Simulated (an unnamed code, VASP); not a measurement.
# Pt (320): VASP beside the unnamed code, part 2 of 2

One calculation is typed for both programs; each brings its own data sets. How far apart do they land? The structure shown is the start of the unnamed-code relaxation below; VASP solves that cell, so the two are compared at the walk's first step.

VASP 6.6.1 and the unnamed code.

So far: The structure; the unnamed code: relaxation, PBE.

## 3. VASP: single point, PBE, start cell

Level of this step: PBE; plane waves and PAW (Pt) (VASP).

The same cell, functional, mesh and smearing now go to VASP, with its own data sets.

Lines of VASP's logs that name or quote its potential files are left out.

File INCAR:

```
SYSTEM = Pt
PREC = Accurate
ENCUT = 400
EDIFF = 1E-06
NELM = 120
ISMEAR = 1
SIGMA = 0.1
LREAL = .FALSE.
ALGO = Normal
GGA = PE
NBANDS = 148
LASPH = .TRUE.
LORBIT = 11
LWAVE = .FALSE.
LCHARG = .FALSE.
ISIF = 2
LDIPOL = .TRUE.
IDIPOL = 3
DIPOL = 0.5 0.5 0.5
LVHAR = .TRUE.
GGA_COMPAT = .FALSE.
NELMDL = -8
KPAR = 4
```

File POSCAR:

```
Pt
1.0
    3.9695947145      0.0000000000      0.0000000000
   -1.9847973572      7.1562886429      0.0000000000
    0.0000000000      0.0000000000     28.6611260605
Pt
24
Direct
    0.6923076676      0.3846155152      0.2791237156
    0.8846153329      0.7692308457      0.2983303581
    0.0769230331      0.1538462461      0.3175369656
    0.2692307108      0.5384616015      0.3367436080
    0.4615384110      0.9230770018      0.3559502505
    0.6538461112      0.3076924022      0.3751568929
    0.8461538113      0.6923078026      0.3943635004
    0.0384615115      0.0769232029      0.4135701429
    0.2307691892      0.4615385584      0.4327767853
    0.4230768894      0.8461539587      0.4519834278
    0.6153845546      0.2307692892      0.4711900353
    0.8076922673      0.6153847145      0.4903966777
    0.9999999550      0.0000000899      0.5096033202
    0.1923076676      0.3846155152      0.5288099626
    0.3846153329      0.7692308457      0.5480165702
    0.5769230331      0.1538462461      0.5672232126
    0.7692307108      0.5384616015      0.5864298550
    0.9615384110      0.9230770018      0.6056364974
    0.1538461112      0.3076924022      0.6248431050
    0.3461538113      0.6923078026      0.6440497474
    0.5384615115      0.0769232029      0.6632563899
    0.7307691892      0.4615385584      0.6824630323
    0.9230768894      0.8461539587      0.7016696398
    0.1153845546      0.2307692892      0.7208762823
```

File KPOINTS:

```
Automatic mesh
0
Gamma
10 10 1
0 0 0
```

PAW data sets: Pt (PBE family, release 64).

Launch:

```bash
$ mpirun -np 4 vasp_std
```

Numbers of over 12 decimals in the logs are rounded to 6 here.

The program printed:

```text
[banner, memory and clock lines left out]
running    4 mpi-ranks, on    1 nodes
 distrk:  each k-point on    1 cores,    4 groups
 distr:  one band on    1 cores,    1 groups

 POSCAR found type information on POSCAR Pt
 POSCAR found :  1 types and      24 ions
|                                                                             |
|               ----> ADVICE to this user running VASP <----                  |
|                                                                             |
|     You have a (more or less) 'large supercell' and for larger cells it     |
|     might be more efficient to use real-space projection operators.         |
|     Therefore, try LREAL= Auto in the INCAR file.                           |
|     Mind: For very accurate calculation, you might also keep the            |
|     reciprocal projection scheme (i.e. LREAL=.FALSE.).                      |
|                                                                             |

 LDA part: xc-table for (Slater+PW92), standard interpolation
 POSCAR, INCAR and KPOINTS ok, starting setup
 FFT: planning ... GRIDC
 FFT: planning ... GRID_SOFT
 FFT: planning ... GRID
 WAVECAR not read
 entering main loop
       N       E                     dE             d eps       ncg     rms          rms(c)
DAV:   1     0.142231155082E+04    0.14223E+04   -0.96363E+04  9200   0.116E+03
DAV:   2    -0.564348279365E+02   -0.14787E+04   -0.13599E+04 10736   0.269E+02
DAV:   3    -0.144941310089E+03   -0.88506E+02   -0.79617E+02 10828   0.596E+01
DAV:   4    -0.148084539186E+03   -0.31432E+01   -0.30749E+01 11696   0.109E+01
DAV:   5    -0.148170899990E+03   -0.86361E-01   -0.86150E-01 11272   0.182E+00
DAV:   6    -0.148174514846E+03   -0.36149E-02   -0.36137E-02 12072   0.360E-01
DAV:   7    -0.148174635085E+03   -0.12024E-03   -0.12022E-03 11448   0.630E-02
DAV:   8    -0.148174640337E+03   -0.52524E-05   -0.52517E-05 11132   0.124E-02    0.504E+01
DAV:   9    -0.164198510176E+03   -0.16024E+02   -0.41845E+01 10124   0.337E+01    0.598E+01
DAV:  10    -0.146156154358E+03    0.18042E+02   -0.28705E+01 10536   0.343E+01    0.288E+01
DAV:  11    -0.159206910057E+03   -0.13051E+02   -0.29511E+01  9876   0.353E+01    0.397E+01
DAV:  12    -0.142316280294E+03    0.16891E+02   -0.12040E+01  9740   0.201E+01    0.165E+01
DAV:  13    -0.140940975491E+03    0.13753E+01   -0.12500E+01  9876   0.192E+01    0.155E+01
DAV:  14    -0.139245421459E+03    0.16956E+01   -0.33939E+00  9568   0.957E+00    0.738E+00
[...]
DAV:  34    -0.138970149403E+03   -0.72051E-05   -0.37385E-07  6024   0.191E-03    0.167E-03
DAV:  35    -0.138970157768E+03   -0.83657E-05   -0.27533E-07  5984   0.133E-03    0.127E-03
DAV:  36    -0.138970165241E+03   -0.74728E-05   -0.30199E-07  6116   0.125E-03    0.172E-03
DAV:  37    -0.138970171297E+03   -0.60555E-05   -0.20845E-07  6008   0.747E-04    0.184E-03
DAV:  38    -0.138970175762E+03   -0.44650E-05   -0.94548E-08  5668   0.751E-04    0.681E-04
DAV:  39    -0.138970178689E+03   -0.29277E-05   -0.80029E-08  5844   0.399E-04    0.583E-04
DAV:  40    -0.138970180175E+03   -0.14852E-05   -0.59677E-08  5716   0.408E-04    0.117E-04
DAV:  41    -0.138970180553E+03   -0.37806E-06   -0.26994E-08  5420   0.219E-04
   1 F= -.13897018E+03 E0= -.13896797E+03  d E =-.661688E-02
```

Hardware: 4 MPI ranks of AMD EPYC 7R43 (Zen 3), shared host.

From OUTCAR (step 3):

```text
ion  position               nearest neighbor table
   1  0.692  0.385  0.279-   2 2.81   4 2.81   4 2.81   3 2.81   3 2.81   6 2.81
   2  0.885  0.769  0.298-   7 2.81   1 2.81   4 2.81   4 2.81   5 2.81   5 2.81   3 2.81
   3  0.077  0.154  0.318-   4 2.81   2 2.81   1 2.81   1 2.81   8 2.81   5 2.81   5 2.81   6 2.81
                             6 2.81
   4  0.269  0.538  0.337-   1 2.81   1 2.81   3 2.81   2 2.81   2 2.81   7 2.81   7 2.81   6 2.81
                             6 2.81   5 2.81   9 2.81
   5  0.462  0.923  0.356-   7 2.81   7 2.81   2 2.81   2 2.81   8 2.81   8 2.81   4 2.81   6 2.81
                            10 2.81   3 2.81   3 2.81
   6  0.654  0.308  0.375-  11 2.81   8 2.81   8 2.81   9 2.81   9 2.81   7 2.81   4 2.81   4 2.81
                             5 2.81   1 2.81   3 2.81   3 2.81
   7  0.846  0.692  0.394-   2 2.81   5 2.81   5 2.81   6 2.81   4 2.81   4 2.81   8 2.81   9 2.81
                             9 2.81  12 2.81  10 2.81  10 2.81
   8  0.038  0.077  0.414-  11 2.81  11 2.81   6 2.81   6 2.81   9 2.81   5 2.81   5 2.81   7 2.81
                             3 2.81  10 2.81  10 2.81  13 2.81
   9  0.231  0.462  0.433-   8 2.81  12 2.81   6 2.81  12 2.81   6 2.81  11 2.81  11 2.81  10 2.81
                             4 2.81  14 2.81   7 2.81   7 2.81
  10  0.423  0.846  0.452-  15 2.81  11 2.81  13 2.81  13 2.81  12 2.81  12 2.81   9 2.81   5 2.81
                             8 2.81   8 2.81   7 2.81   7 2.81
  11  0.615  0.231  0.471-   6 2.81  10 2.81   8 2.81   8 2.81   9 2.81   9 2.81  13 2.81  13 2.81
                            16 2.81  12 2.81  14 2.81  14 2.81
  12  0.808  0.615  0.490-  15 2.81  15 2.81  10 2.81  10 2.81   9 2.81   9 2.81  13 2.81  14 2.81
                            14 2.81   7 2.81  11 2.81  17 2.81
  13  1.000  0.000  0.510-  10 2.81  10 2.81  15 2.81  15 2.81  16 2.81  16 2.81  12 2.81  11 2.81
                            11 2.81  18 2.81  14 2.81   8 2.81
  14  0.192  0.385  0.529-  19 2.81  15 2.81  17 2.81  17 2.81  16 2.81  16 2.81  12 2.81  12 2.81
                             9 2.81  13 2.81  11 2.81  11 2.81
  15  0.385  0.769  0.548-  10 2.81  14 2.81  12 2.81  12 2.81  13 2.81  13 2.81  16 2.81  20 2.81
                            17 2.81  17 2.81  18 2.81  18 2.81
  16  0.577  0.154  0.567-  17 2.81  19 2.81  19 2.81  13 2.81  13 2.81  14 2.81  14 2.81  15 2.81
                            11 2.81  21 2.81  18 2.81  18 2.81
  17  0.769  0.538  0.586-  14 2.81  14 2.81  19 2.81  19 2.81  16 2.81  20 2.81  20 2.81  18 2.81
                            22 2.81  15 2.81  15 2.81  12 2.81
  18  0.962  0.923  0.606-  23 2.81  20 2.81  20 2.81  19 2.81  21 2.81  21 2.81  17 2.81  16 2.81
                            16 2.81  13 2.81  15 2.81  15 2.81
  19  0.154  0.308  0.625-  14 2.81  17 2.81  17 2.81  16 2.81  16 2.81  18 2.81  21 2.81  21 2.81
                            20 2.81  24 2.81  22 2.81  22 2.81
  20  0.346  0.692  0.644-  18 2.81  18 2.81  23 2.81  23 2.81  17 2.81  17 2.81  21 2.81  19 2.81
                            15 2.81  22 2.81  22 2.81
  21  0.538  0.077  0.663-  24 2.81  24 2.81  22 2.81  23 2.81  23 2.81  18 2.81  18 2.81  19 2.81
                            19 2.81  20 2.81  16 2.81
  22  0.731  0.462  0.682-  21 2.81  23 2.81  24 2.81  24 2.81  17 2.81  20 2.81  20 2.81  19 2.81
                            19 2.81
  23  0.923  0.846  0.702-  18 2.81  24 2.81  21 2.81  21 2.81  20 2.81  20 2.81  22 2.81
  24  0.115  0.231  0.721-  23 2.81  21 2.81  21 2.81  22 2.81  22 2.81  19 2.81

  LATTYP: Found a base centered orthorhombic cell.
 ALAT       =     3.9695947145
 B/A-ratio  =     3.6055512754
 C/A-ratio  =     7.2201643044

 Subroutine GETGRP returns: Found  4 space group operations
 (whereof  2 operations were pure point group operations)

The static configuration has the point symmetry C_1h.
 The point group associated with its full space group is C_2h.

 Found     31 irreducible k-points:

   k-points           NKPTS =     31   k-points in BZ     NKDIM =     31   number of bands    NBANDS=    148

   dimension x,y,z NGX =    28 NGY =   48 NGZ =  192
   dimension x,y,z NGXF=    56 NGYF=   96 NGZF=  384

   ENCUT  =  400.0 eV  29.40 Ry    5.42 a.u.   6.47 12.11 46.74*2*pi/ulx,y,z

   NELECT =     240.0000    total number of electrons

 k-points in reciprocal lattice and weights: Automatic mesh
   0.00000000  0.00000000  0.00000000       0.010
   0.10000000 -0.00000000  0.00000000       0.040
   0.20000000 -0.00000000  0.00000000       0.040
   0.30000000 -0.00000000  0.00000000       0.040
   0.40000000 -0.00000000  0.00000000       0.040
   0.50000000 -0.00000000  0.00000000       0.020
   0.00000000  0.10000000  0.00000000       0.020
   0.10000000  0.10000000  0.00000000       0.040
   0.20000000  0.10000000  0.00000000       0.040
[...]
0.20000000  0.40000000  0.00000000       0.020
   0.00000000  0.50000000  0.00000000       0.010

 dipolmoment           0.000000      0.000000      0.000004 electrons x Angstroem

 average (electrostatic) potential at core
       1 -70.9939       2 -71.1698       3 -71.6224       4 -71.9134       5 -71.9458
       6 -72.0585       7 -72.0784       8 -72.0420       9 -72.0040      10 -71.9827
      11 -72.0391      12 -72.0584      13 -72.0584      14 -72.0391      15 -71.9827
      16 -72.0040      17 -72.0420      18 -72.0784      19 -72.0585      20 -71.9458
      21 -71.9134      22 -71.6224      23 -71.1698      24 -70.9939

 E-fermi :   1.9966

 k-point     1 :       0.0000    0.0000    0.0000
  band No.  band energies     occupation
    ...
    115       1.8822      2.06871
    116       1.9222      1.94891
    117       1.9464      1.74271
    118       1.9993      0.95508
    119       2.0257      0.53095
    120       2.2154     -0.00832
    121       2.2553     -0.00156
    122       2.2655     -0.00096
    123       2.2768     -0.00054
    124       2.3251     -0.00003
    ...

 k-point     2 :       0.1000   -0.0000    0.0000
  band No.  band energies     occupation
    ...
    113       1.7929      2.01414
    114       1.8274      2.03774
    115       1.8658      2.06901
    116       1.9159      1.98399
    117       1.9290      1.90306
    118       2.0592      0.13775
    119       2.1011     -0.05831
    120       2.1483     -0.05386
    121       2.1725     -0.03213
    122       2.2023     -0.01327
    ...

 k-point     3 :       0.2000   -0.0000    0.0000
  band No.  band energies     occupation
    ...
    115       1.8414      2.05057
    116       1.9063      2.02382
    117       1.9347      1.85745
    118       1.9500      1.70260
    119       1.9724      1.39726
    120       2.0343      0.40943
    121       2.0431      0.29958
    122       2.0867     -0.02286
    123       2.1182     -0.07089
    124       2.1418     -0.05946
    ...

  Total      -14.5340870    -19.2730778     -8.6691324     -0.0000000     -0.5811578     -0.0000000
  in kB      -28.6003318    -37.9257685    -17.0592115     -0.0000000     -1.1436086     -0.0000000
  external PRESSURE =     -27.8617706 kB  Pullay stress =       0.0000000 kB

  energy-cutoff  :      400.00
  volume of cell :      814.19
      direct lattice vectors                 reciprocal lattice vectors
     3.969594714  0.000000000  0.000000000     0.251914886  0.069868618  0.000000000
    -1.984797357  7.156288643  0.000000000     0.000000000  0.139737237  0.000000000
     0.000000000  0.000000000 28.661126060     0.000000000  0.000000000  0.034890464

 POSITION                                       TOTAL-FORCE (eV/Angst)
 -----------------------------------------------------------------------------------
      1.98480      2.75242      8.00000         0.000000      0.031096      1.419386
      1.98480      5.50484      8.55048        -0.000000     -0.028489      0.898042
     -0.00000      1.10097      9.10097        -0.000000     -0.116650     -0.510354
     -0.00000      3.85339      9.65145        -0.000000     -0.014444     -0.894703
     -0.00000      6.60581     10.20194         0.000000      0.224629     -0.842470
      1.98480      2.20194     10.75242         0.000000      0.025868     -0.030955
      1.98480      4.95435     11.30290         0.000000      0.017441     -0.009941
     -0.00000      0.55048     11.85339        -0.000000     -0.049785      0.070794
     -0.00000      3.30290     12.40387         0.000000      0.002492      0.152841
     -0.00000      6.05532     12.95435        -0.000000     -0.017147      0.112510
      1.98480      1.65145     13.50484         0.000000      0.005611     -0.149612
      1.98480      4.40387     14.05532         0.000000      0.005966     -0.105226
      3.96959      0.00000     14.60581        -0.000000     -0.005966      0.105226
     -0.00000      2.75242     15.15629        -0.000000     -0.005611      0.149612
     -0.00000      5.50484     15.70677         0.000000      0.017147     -0.112510
      1.98480      1.10097     16.25726        -0.000000     -0.002492     -0.152841
      1.98480      3.85339     16.80774         0.000000      0.049785     -0.070794
      1.98480      6.60581     17.35822        -0.000000     -0.017441      0.009941
     -0.00000      2.20194     17.90871        -0.000000     -0.025868      0.030955
     -0.00000      4.95435     18.45919        -0.000000     -0.224629      0.842470
      1.98480      0.55048     19.00968         0.000000      0.014444      0.894703
      1.98480      3.30290     19.56016         0.000000      0.116650      0.510354
      1.98480      6.05532     20.11064         0.000000      0.028489     -0.898042
     -0.00000      1.65145     20.66113        -0.000000     -0.031096     -1.419386
 -----------------------------------------------------------------------------------
    total drift:                                0.001865     -0.000616      0.001021

  FREE ENERGIE OF THE ION-ELECTRON SYSTEM (eV)
  ---------------------------------------------------
  free  energy   TOTEN  =      -138.9701805526 eV

  energy  without entropy=     -138.9635636697  energy(sigma->0) =     -138.96797492

 vacuum level on the upper side and lower side of the slab         7.229         7.229

 total charge
# of ion       s       p       d       tot
------------------------------------------
    1        0.580   0.264   8.096   8.940
    2        0.587   0.325   8.060   8.972
    3        0.618   0.442   7.982   9.041
    4        0.612   0.525   7.986   9.122
    5        0.617   0.529   7.984   9.131
    6        0.615   0.561   8.000   9.176
    7        0.619   0.563   8.005   9.186
    8        0.620   0.564   8.014   9.197
    9        0.618   0.563   8.023   9.204
   10        0.618   0.563   8.026   9.207
   11        0.619   0.567   8.017   9.203
   12        0.619   0.569   8.013   9.200
   13        0.619   0.569   8.013   9.200
   14        0.619   0.567   8.017   9.203
   15        0.618   0.563   8.026   9.207
   16        0.618   0.563   8.023   9.204
   17        0.620   0.564   8.014   9.197
   18        0.619   0.563   8.005   9.186
   19        0.615   0.561   8.000   9.176
   20        0.617   0.529   7.984   9.131
   21        0.612   0.525   7.986   9.122
   22        0.618   0.442   7.982   9.041
   23        0.587   0.325   8.060   8.972
   24        0.580   0.264   8.096   8.940
--------------------------------------------------
tot         14.681  12.070 192.410 219.160

[... 3 further parts left out ...]
```

## 4. Comparison

Known differences besides the potentials themselves: the data sets hold 432 valence electrons in the unnamed code (on its default PAW (the set named soft_2) files) and 240 in VASP; the cutoff is 420 eV in the unnamed code and 400 eV in VASP. Total energies have different zeros and are not compared.

Forces on 8 of the 24 atoms, those with the largest forces and the largest differences (eV/Å; atoms numbered as in POSCAR):

```csv
atom,"unnamed code x, y, z","VASP x, y, z"
Pt1,"0.000, 0.031, 1.405","0.000, 0.031, 1.419"
Pt2,"0.000, -0.024, 0.880","0.000, -0.028, 0.898"
Pt4,"0.000, -0.014, -0.908","0.000, -0.014, -0.895"
Pt20,"0.000, -0.226, 0.856","0.000, -0.225, 0.842"
Pt21,"0.000, 0.014, 0.908","0.000, 0.014, 0.895"
Pt22,"0.000, 0.120, 0.529","0.000, 0.117, 0.510"
Pt23,"0.000, 0.024, -0.880","0.000, 0.028, -0.898"
Pt24,"0.000, -0.031, -1.405","0.000, -0.031, -1.419"
```

The forces differ by 6.0 meV/Å r.m.s., which is 1.7 % of the r.m.s. force of 0.363 eV/Å (both taken over all components). Where the cell holds vacuum, a pressure given here is an average over it and none of the material.

## 5. Outcome

```
r.m.s. force difference (single point, PBE, start cell) : 1.7 % of the r.m.s. force
```

**Reading.** The r.m.s. force difference is 1.7 % of the r.m.s. force (single point, PBE, start cell), within the 3 % picked in this series as the mark of a large difference. The data sets hold unlike numbers of valence electrons (432 in the unnamed code and 240 in VASP), so part of the differences may come from the potentials. How closely two codes agree says nothing of how well the functional describes the real material.

[Lines on the potential files, build, host, timing and source positions are cut from VASP's logs without a mark.]

[Logs are printed without paths, hosts, clocks, repeated set-up lines and the standing remarks that a program may print on its own settings, such as how far it seeks lower states.]

[Hosts, paths, dates, database ids (printed as entryN), source tags and the programs' standing remarks are cut or masked in the printed files.]

[VASP runs that did not converge can be left out without a line of their own.]
